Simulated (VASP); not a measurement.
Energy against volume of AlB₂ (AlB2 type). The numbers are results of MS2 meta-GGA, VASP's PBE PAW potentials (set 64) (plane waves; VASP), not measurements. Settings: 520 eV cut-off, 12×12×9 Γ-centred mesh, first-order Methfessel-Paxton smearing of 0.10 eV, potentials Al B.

Shape and ions are relaxed at each volume.

```
V (Å³/atom)  E (eV/atom)
-----------  -----------
8.015           -8.08093
8.270           -8.09544
8.526           -8.10039
8.782           -8.09664
```

Problem. Fit these four points and predict the energy of the run at 9.038 Å³/atom.

Solution. A cubic in V^(−2/3), the third-order Birch-Murnaghan form, passes through the four points with V0 = 8.54 Å³/atom and B0 = 181 GPa, and gives -8.0851 eV/atom there. The run gave -8.0853 eV/atom, -0.2 meV/atom from the fit; all five points give B0 = 178 GPa.

The compound is AlB2 in the AlB2 type structure. It was relaxed first.
